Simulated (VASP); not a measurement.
# TcO2: formation energy of a vacancy on the Tc site

Aim: the formation energy and local structure of a vacancy on the Tc site in TcO2. The crystal is hypothetical: the elements were put on the sites of a structure type.

Method: PBE; plane waves and PAW (Tc, O), in the first sound run; inputs show where later runs differ, in VASP 6.6.1.

This is a report of a sequence of runs, with most program output left out.

### Step 1. The host crystal

It takes space group Fm-3m (No. 225, cubic). The conventional cell has a = 4.901 Å, b = 4.901 Å, c = 4.901 Å, α = 90.00°, β = 90.00°, γ = 90.00°. Nearest to Tc lie 8 O at 2.12 Å. O has 4 Tc at 2.12 Å nearest. Farther neighbours and most contacts between anions are not listed.

Coordinates:

```xyz
3
Lattice="0.0000 2.4507 2.4507 2.4507 0.0000 2.4507 2.4507 2.4507 0.0000" Properties=species:S:1:pos:R:3 pbc="T T T"
Tc    0.0000    0.0000    0.0000
O     1.2253    1.2253    1.2253
O     3.6760    3.6760    3.6760
```

### Step 2. The host at zero pressure

First cell and atoms are relaxed at a raised cutoff, so that later runs start from this functional's own cell.

The input, INCAR:

```
SYSTEM = TcO2
PREC = Accurate
ENCUT = 520
EDIFF = 1E-06
NELM = 120
ISMEAR = 0
SIGMA = 0.05
LREAL = .FALSE.
ALGO = Normal
GGA = PE
NBANDS = 15
LORBIT = 11
LWAVE = .FALSE.
LCHARG = .FALSE.
KPAR = 4
IBRION = 2
NSW = 40
ISIF = 3
EDIFFG = -0.02
POTIM = 0.4
```

The input, POSCAR:

```
TcO2
1.0
    0.0000000000      2.4506882600      2.4506882600
    2.4506882600      0.0000000000      2.4506882600
    2.4506882600      2.4506882600      0.0000000000
Tc O
1 2
Direct
    0.0000000000      0.0000000000      0.0000000000
    0.2500000000      0.2500000000      0.2500000000
    0.7500000000      0.7500000000      0.7500000000
```

The input, KPOINTS:

```
Automatic mesh
0
Gamma
7 7 7
0 0 0
```

PAW data sets: Tc and O (PBE family, release 64).

The run is started by

```
> mpirun -np 4 vasp_std
```

Elapsed: 5.2 s, on 4 MPI ranks of AMD EPYC 9R45, shared host; peak memory 0.55 GiB.

This run has no spin polarisation. Its electron count is odd, so without a moment it is a metal by construction. The k-mesh is coarse for a metal. The data set Tc keeps the semicore shell frozen, which is cheaper and a little less accurate. The run keeps the 48 symmetry operations of its start, so it cannot find a distortion of lower symmetry.

Relaxation path:

```tsv
step	energy less that of the first step (eV)	largest force (eV/Å)	pressure (GPa)	volume (Å³)
1	0.0000	0.0000	-7.63	29.44
2	0.0010	0.0000	8.67	27.87
3	-0.0193	0.0000	-0.04	28.65
```

```tsv
conventional cell, symmetrised	before	after	change
a (Å)	4.901	4.857	-0.9 %
b (Å)	4.901	4.857	-0.9 %
c (Å)	4.901	4.857	-0.9 %
volume (Å³/atom)	9.81	9.55	-2.7 %
```

Final coordinates:

```
Tc O
1.0
     0.00000    2.42859    2.42859
     2.42859    0.00000    2.42859
     2.42859    2.42859    0.00000
Tc O
1 2
Direct
  0.00000 0.00000 0.00000
  0.25000 0.25000 0.25000
  0.75000 0.75000 0.75000
```

This step gave:

| Quantity | Value |
| --- | --- |
| electronic cycles | 29 |
| electrons | 19 |
| free energy (TOTEN) | -23.65 eV |
| energy at zero smearing | -23.65 eV |
| Fermi energy | 9.341 eV |
| metallic | yes |

The run ended after 3 ionic steps, 0.019 eV below its first step, once forces and stress met EDIFFG = -0.02.

### Step 3. The supercell without the defect

System of this step: TcO2. It takes space group Fm-3m (No. 225, cubic). Conventional cell: a = 4.857 Å, b = 4.857 Å, c = 4.857 Å, α = 90.00°, β = 90.00°, γ = 90.00°. Tc has 8 O at 2.10 Å nearest. Nearest to O lie 4 Tc at 2.10 Å. Farther neighbours and most contacts between anions are not listed.

The same cell, mesh and cutoff without the defect give the energy to subtract and, in a gapped host, the band edges to count from, so that most errors cancel.

The input, INCAR:

```
SYSTEM = TcO2
PREC = Normal
ENCUT = 400
EDIFF = 1E-05
NELM = 120
ISMEAR = 1
SIGMA = 0.2
LREAL = Auto
ALGO = Fast
GGA = PE
NBANDS = 100
LORBIT = 11
LWAVE = .FALSE.
LCHARG = .FALSE.
KPAR = 4
```

The input, POSCAR:

```
TcO2
1.0
    0.0000000000      4.8571832818      4.8571832818
    4.8571832818      0.0000000000      4.8571832818
    4.8571832818      4.8571832818      0.0000000000
Tc O
8 16
Direct
    0.0000000000      0.0000000000      0.0000000000
    0.0000000000      0.0000000000      0.5000000000
    0.0000000000      0.5000000000      0.0000000000
    0.0000000000      0.5000000000      0.5000000000
    0.5000000000      0.0000000000      0.0000000000
    0.5000000000      0.0000000000      0.5000000000
    0.5000000000      0.5000000000      0.0000000000
    0.5000000000      0.5000000000      0.5000000000
    0.1250000000      0.1250000000      0.1250000000
    0.1250000000      0.1250000000      0.6250000000
    0.1250000000      0.6250000000      0.1250000000
    0.1250000000      0.6250000000      0.6250000000
    0.6250000000      0.1250000000      0.1250000000
    0.6250000000      0.1250000000      0.6250000000
    0.6250000000      0.6250000000      0.1250000000
    0.6250000000      0.6250000000      0.6250000000
    0.3750000000      0.3750000000      0.3750000000
    0.3750000000      0.3750000000      0.8750000000
    0.3750000000      0.8750000000      0.3750000000
    0.3750000000      0.8750000000      0.8750000000
    0.8750000000      0.3750000000      0.3750000000
    0.8750000000      0.3750000000      0.8750000000
    0.8750000000      0.8750000000      0.3750000000
    0.8750000000      0.8750000000      0.8750000000
```

The input, KPOINTS:

```
Automatic mesh
0
Gamma
4 4 4
0 0 0
```

The run is started by

```
> mpirun -np 4 vasp_std
```

It took 21 s on 4 MPI ranks; peak memory 0.94 GiB; 80 s of CPU time.

Numbers from this step:

```
electronic cycles       : 15
electrons               : 152
free energy (TOTEN)     : -189.4605 eV
energy at zero smearing : -189.4319 eV
Fermi energy            : 9.319 eV
```

At this cutoff and mesh the cell shows a pressure of -7.4 GPa, where the relaxation had removed it: an error of the smaller basis, which host and defect cells share.

The host is treated as a metal, as its relaxation found a gap under 0.3 eV or none, and only the neutral defect is run.

### Step 4. Reference Tc

This step: PBE; plane waves and PAW (Tc) (VASP 6.6.1).

System of this step: Tc. The structure is hexagonal, space group P6_3/mmc (No. 194). Conventional cell: a = 2.740 Å, b = 2.740 Å, c = 4.395 Å, α = 90.00°, β = 90.00°, γ = 120.00°. Tc has 12 Tc at 2.71 to 2.74 Å nearest.

The reference for Tc is its crystal, relaxed at the cutoff of the large cell.

The input, INCAR:

```
SYSTEM = Tc
PREC = Normal
ENCUT = 400
EDIFF = 1E-05
NELM = 120
ISMEAR = 1
SIGMA = 0.1
LREAL = Auto
ALGO = Fast
GGA = PE
NBANDS = 13
LORBIT = 11
LWAVE = .FALSE.
LCHARG = .FALSE.
KPAR = 4
IBRION = 2
NSW = 25
ISIF = 3
EDIFFG = -0.02
POTIM = 0.4
```

The input, POSCAR:

```
Tc
1.0
    2.7400000000      0.0000000000      0.0000000000
   -1.3700000000      2.3729096064      0.0000000000
    0.0000000000      0.0000000000      4.3949600000
Tc
2
Direct
    0.0000000000      0.0000000000      0.0000000000
    0.3333333333      0.6666666667      0.5000000000
```

The input, KPOINTS:

```
Automatic mesh
0
Gamma
11 11 6
0 0 0
```

Potentials, in the order of the species: Tc (PBE family, release 64).

The run is started by

```
> mpirun -np 4 vasp_std
```

Wall time 5 s (4 MPI ranks); peak memory 0.4 GiB.

The run keeps the 24 symmetry operations of its start, so it cannot find a distortion of lower symmetry.

Relaxation path:

```tsv
step	energy less that of the first step (eV)	largest force (eV/Å)	pressure (GPa)	volume (Å³)
1	0.0000	0.0000	0.33	28.58
2	0.0000	0.0000	-0.65	28.67
3	-0.0001	0.0000	-0.28	28.63
4	-0.0001	0.0000	-0.18	28.62
5	-0.0001	0.0000	-0.15	28.62
6	-0.0001	0.0000	-0.22	28.63
7	-0.0002	0.0000	0.05	28.59
```

```tsv
conventional cell, symmetrised	before	after	change
a (Å)	2.740	2.738	-0.1 %
b (Å)	2.740	2.738	-0.1 %
c (Å)	4.395	4.406	+0.2 %
volume (Å³/atom)	14.29	14.30	+0.1 %
```

Final coordinates:

```xyz
2
Lattice="2.7375 0.0000 0.0000 -1.3688 2.3708 0.0000 0.0000 0.0000 4.4057" Properties=species:S:1:pos:R:3 pbc="T T T"
Tc    0.0000    0.0000    0.0000
Tc    0.0000    1.5805    2.2029
```

Numbers from this step:

```yaml
electronic_cycles: 30
electrons: 14
free_energy_toten: -20.75 eV
energy_at_zero_smearing: -20.75 eV
fermi_energy: 13.14 eV
```

The run ended after 7 ionic steps, 0.000 eV below its first step, once forces and stress met EDIFFG = -0.02.

Energy at zero smearing: -20.75041 eV.

### Step 5. Relaxing the atoms

This step: PBE, spin-polarised, with small moments to start from; plane waves and PAW (O) (VASP 6.6.1).

System of this step: O2. The cell holds 2 atoms: 2 O. Its edges and angles: a = 11.000 Å, b = 11.500 Å, c = 14.000 Å, α = 90.0°, β = 90.0°, γ = 90.0°. Vacuum lies along a, b and c.

O is not exchanged here; its energy serves the host's formation enthalpy.

The input, INCAR:

```
SYSTEM = O
PREC = Normal
ENCUT = 400
EDIFF = 1E-05
NELM = 120
ISMEAR = 0
SIGMA = 0.01
LREAL = Auto
ALGO = Fast
GGA = PE
NBANDS = 13
ISPIN = 2
MAGMOM = 1 1
LORBIT = 11
LWAVE = .FALSE.
LCHARG = .FALSE.
NCORE = 4
IBRION = 2
NSW = 20
ISIF = 2
EDIFFG = -0.03
POTIM = 0.4
MAXMIX = 40
ISYM = 0
```

The input, POSCAR:

```
O
1.0
   11.0000000000      0.0000000000      0.0000000000
    0.0000000000     11.5000000000      0.0000000000
    0.0000000000      0.0000000000     14.0000000000
O
2
Direct
    0.5000000000      0.5000000000      0.4567857100
    0.5000000000      0.5000000000      0.5432142900
```

The input, KPOINTS:

```
Automatic mesh
0
Gamma
1 1 1
0 0 0
```

PAW data sets: O (PBE family, release 64).

The run is started by

```
> mpirun -np 4 vasp_gam
```

Elapsed: 16 s, on 4 MPI ranks; peak memory 0.99 GiB; 60 s of CPU time.

Relaxation path:

```tsv
step	energy less that of the first step (eV)	largest force (eV/Å)
1	0.0000	1.9082
2	0.3880	5.7787
3	-0.0224	0.0648
4	-0.0224	0.0099
```

The atoms that moved most (Å):

```tsv
atom	dx	dy	dz	length
O1	0.000	0.000	-0.012	0.012
O2	0.000	0.000	0.012	0.012
```

The relaxed structure:

```
O
1.0
    11.00000    0.00000    0.00000
     0.00000   11.50000    0.00000
     0.00000    0.00000   14.00000
O
2
Direct
  0.50000 0.50000 0.45592
  0.50000 0.50000 0.54408
```

This step gave:

* electronic cycles: 48
* electrons: 12
* free energy (TOTEN): -9.862 eV
* moment of the cell, from the last line of the log: 2 μB
* gap between the highest filled and lowest empty level: 2.273 eV

Spin moment in the PAW sphere by atom:

```tsv
atom	spin moment in the PAW sphere (μB)
O1	0.815
O2	0.815
```

The run ended after 4 ionic steps, 0.022 eV below its first step, once the forces on the free atoms met EDIFFG = -0.03.

Energy at zero smearing: -9.86164 eV.

### Step 6. The defect cell

This step: PBE; plane waves and PAW (Tc, O) (VASP 6.6.1).

System of this step: Tc7O16. The cell holds 23 atoms: 7 Tc and 16 O. Its edges and angles: a = 6.869 Å, b = 6.869 Å, c = 6.869 Å, α = 60.0°, β = 60.0°, γ = 60.0°. It derives from TcO2. Nearest the centre at fractional (0.000, 0.000, 0.000): O23 at 2.10 Å, O12 at 2.10 Å, O19 at 2.10 Å, O10 at 2.10 Å, O22 at 2.10 Å, O21 at 2.10 Å, O8 at 2.10 Å, O9 at 2.10 Å.

The host is treated as a metal, since its gap is under 0.3 eV or closed. The run keeps 48 symmetry operations, which cuts the number of k-points but bars distortions that break them. The atoms relax at the host's fixed cell.

The input, INCAR:

```
SYSTEM = Tc7O16
PREC = Normal
ENCUT = 400
EDIFF = 1E-05
NELM = 120
ISMEAR = 1
SIGMA = 0.2
LREAL = Auto
ALGO = Fast
GGA = PE
NBANDS = 95
LORBIT = 11
LWAVE = .FALSE.
LCHARG = .TRUE.
KPAR = 4
IBRION = 2
NSW = 50
ISIF = 2
EDIFFG = -0.03
POTIM = 0.4
MAXMIX = 40
ISYM = 2
```

The input, POSCAR:

```
Tc7O16
1.0
    0.0000000000      4.8571832818      4.8571832818
    4.8571832818      0.0000000000      4.8571832818
    4.8571832818      4.8571832818      0.0000000000
Tc O
7 16
Direct
    0.0000000000      0.0000000000      0.5000000000
    0.0000000000      0.5000000000      0.0000000000
    0.0000000000      0.5000000000      0.5000000000
    0.5000000000      0.0000000000      0.0000000000
    0.5000000000      0.0000000000      0.5000000000
    0.5000000000      0.5000000000      0.0000000000
    0.5000000000      0.5000000000      0.5000000000
    0.1250000000      0.1250000000      0.1250000000
    0.1250000000      0.1250000000      0.6250000000
    0.1250000000      0.6250000000      0.1250000000
    0.1250000000      0.6250000000      0.6250000000
    0.6250000000      0.1250000000      0.1250000000
    0.6250000000      0.1250000000      0.6250000000
    0.6250000000      0.6250000000      0.1250000000
    0.6250000000      0.6250000000      0.6250000000
    0.3750000000      0.3750000000      0.3750000000
    0.3750000000      0.3750000000      0.8750000000
    0.3750000000      0.8750000000      0.3750000000
    0.3750000000      0.8750000000      0.8750000000
    0.8750000000      0.3750000000      0.3750000000
    0.8750000000      0.3750000000      0.8750000000
    0.8750000000      0.8750000000      0.3750000000
    0.8750000000      0.8750000000      0.8750000000
```

The input, KPOINTS:

```
Automatic mesh
0
Gamma
4 4 4
0 0 0
```

Potentials, in the order of the species: Tc and O (PBE family, release 64).

The run is started by

```
> mpirun -np 4 vasp_std
```

Run time: 91 s. Hardware: 4 MPI ranks; peak memory 1.1 GiB.

Relaxation path:

```tsv
step	energy less that of the first step (eV)	largest force (eV/Å)
1	0.0000	2.3644
2	-1.4085	1.4292
3	-2.3243	1.0398
4	-2.4674	0.3860
5	-2.4922	0.0786
6	-2.4921	0.0787
7	-2.4940	0.0368
8	-2.4947	0.0163
```

The atoms that moved most (Å):

```tsv
atom	dx	dy	dz	length
O23	-0.149	-0.149	-0.149	0.259
O22	0.149	0.149	-0.149	0.259
O19	-0.149	0.149	0.149	0.259
O21	0.149	-0.149	0.149	0.259
O8	0.149	0.149	0.149	0.259
O12	0.149	-0.149	-0.149	0.259
O10	-0.149	0.149	-0.149	0.259
O9	-0.149	-0.149	0.149	0.259
```

The relaxed structure:

```cif
data_structure
_symmetry_space_group_name_H-M 'P 1'
_symmetry_Int_Tables_number 1
_cell_length_a 6.8691
_cell_length_b 6.8691
_cell_length_c 6.8691
_cell_angle_alpha 60.000
_cell_angle_beta 60.000
_cell_angle_gamma 60.000
_cell_volume 229.18
loop_
_atom_site_label
_atom_site_type_symbol
_atom_site_fract_x
_atom_site_fract_y
_atom_site_fract_z
_atom_site_occupancy
Tc1 Tc 0.00000 0.00000 0.50000 1
Tc2 Tc 0.00000 0.50000 0.00000 1
Tc3 Tc 0.00000 0.50000 0.50000 1
Tc4 Tc 0.50000 0.00000 0.00000 1
Tc5 Tc 0.50000 0.00000 0.50000 1
Tc6 Tc 0.50000 0.50000 0.00000 1
Tc7 Tc 0.50000 0.50000 0.50000 1
O8 O 0.14037 0.14037 0.14037 1
O9 O 0.14037 0.14037 0.57888 1
O10 O 0.14037 0.57888 0.14037 1
O11 O 0.13681 0.62106 0.62106 1
O12 O 0.57888 0.14037 0.14037 1
O13 O 0.62106 0.13681 0.62106 1
O14 O 0.62106 0.62106 0.13681 1
O15 O 0.62106 0.62106 0.62106 1
O16 O 0.37894 0.37894 0.37894 1
O17 O 0.37894 0.37894 0.86319 1
O18 O 0.37894 0.86319 0.37894 1
O19 O 0.42112 0.85963 0.85963 1
O20 O 0.86319 0.37894 0.37894 1
O21 O 0.85963 0.42112 0.85963 1
O22 O 0.85963 0.85963 0.42112 1
O23 O 0.85963 0.85963 0.85963 1
```

This step gave:

* electronic cycles: 74
* electrons: 145
* free energy (TOTEN): -177.7933 eV
* energy at zero smearing: -177.7832 eV
* Fermi energy: 7.780 eV

Valence density in the ac plane at fractional y = 0.000, through the centre, with atoms of Tc within 0.45 Å of it. It is the smooth field of the valence electrons, not physical close to the nuclei.

Values in e/Å³, 10 rows by 16 columns, each cell a mean:
```
0.0 0.0 0.0 0.1 0.2 0.3 0.5 1.0 1.4 1.1 0.6 0.3 0.2 0.1 0.0 0.0
0.0 0.0 0.0 0.1 0.2 0.5 0.6 0.4 0.4 0.5 0.4 0.4 0.6 0.5 0.3 0.1
0.1 0.2 0.2 0.2 0.2 0.3 0.5 0.4 0.3 0.4 0.5 0.4 0.3 0.5 0.4 0.2
0.4 0.4 0.6 0.6 0.4 0.3 0.5 0.7 0.5 0.4 0.6 0.6 0.4 0.4 0.6 0.6
1.6 0.9 0.5 0.4 0.4 0.4 0.9 1.6 1.6 0.8 0.4 0.3 0.3 0.4 0.8 1.6
1.4 1.1 0.5 0.3 0.4 0.4 0.5 0.9 1.4 1.1 0.6 0.4 0.5 0.5 0.5 0.9
0.3 0.5 0.4 0.3 0.5 0.7 0.5 0.3 0.4 0.5 0.3 0.3 0.4 0.5 0.4 0.3
0.1 0.3 0.5 0.5 0.3 0.4 0.4 0.3 0.3 0.5 0.5 0.2 0.1 0.1 0.1 0.1
0.0 0.1 0.3 0.5 0.5 0.4 0.6 0.6 0.5 0.5 0.5 0.3 0.1 0.0 0.0 0.0
0.0 0.0 0.0 0.1 0.2 0.4 0.8 1.6 1.6 0.8 0.3 0.2 0.1 0.0 0.0 0.0
```
Columns run along a (6.9 Å), rows up along c (6.9 Å). Atoms in or near the plane, at fractional coordinates: Tc at (0.00, 0.50), Tc at (0.50, 0.00), Tc at (0.50, 0.50).

The run ended after 8 ionic steps, 2.495 eV below its first step, once the forces on the free atoms met EDIFFG = -0.03.

The 8 first neighbours (O) lie 2.10 Å from the site in the perfect crystal and 2.36 Å on average after the relaxation (+12.3 %).

### Step 7. Putting the energies together

This step: point defect, PBE; plane waves and PAW (VASP 6.6.1).

Derived from the runs above.

Numbers from this step:

```
formation energy of the neutral defect : 1.273 eV
host formation enthalpy                : -1.147 eV/atom
```

Formation energy:

```tsv
formation energy (eV)	largest move (Å)
1.273	0.2587
```

The formation energy is the energy of the relaxed defect cell less that of the perfect cell, with each removed atom booked to its reference and each added atom taken from it.

References, in eV an atom: Tc -10.375 (crystal P6_3/mmc) and O -4.931 (O2 molecule). They were run at the supercell's cutoff and functional, without U, and count both elements from their own phases.

### Step 8. Outcome

```yaml
formation_energy_at_charge_0: 1.273 eV
host_formation_enthalpy: -1.15 eV/atom
```

What this shows: A vacancy on the Tc site costs 1.27 eV, with every exchanged atom at the energy of its element. The 8 first neighbours (O) lie 2.10 Å from the site in the perfect crystal and 2.36 Å on average after the relaxation (+12.3 %). With metallic smearing the value can move by tenths of an eV with the k mesh. The supercell of 24 atoms is small, so interactions between images remain.

[Lines on the potential files, build, host, timing and source positions are cut from VASP's logs without a mark.]

[Logs are printed without paths, hosts, clocks, repeated set-up lines and the standing remarks that a program may print on its own settings, such as how far it seeks lower states.]

[Hosts, paths, dates, database ids (printed as entryN), source tags and the programs' standing remarks are cut or masked in the printed files.]

[Runs that stopped without an error message from VASP are left out.]

[In band tables of VASP the shares of atoms and orbitals are scaled to a sum of 1 inside the atoms' spheres.]
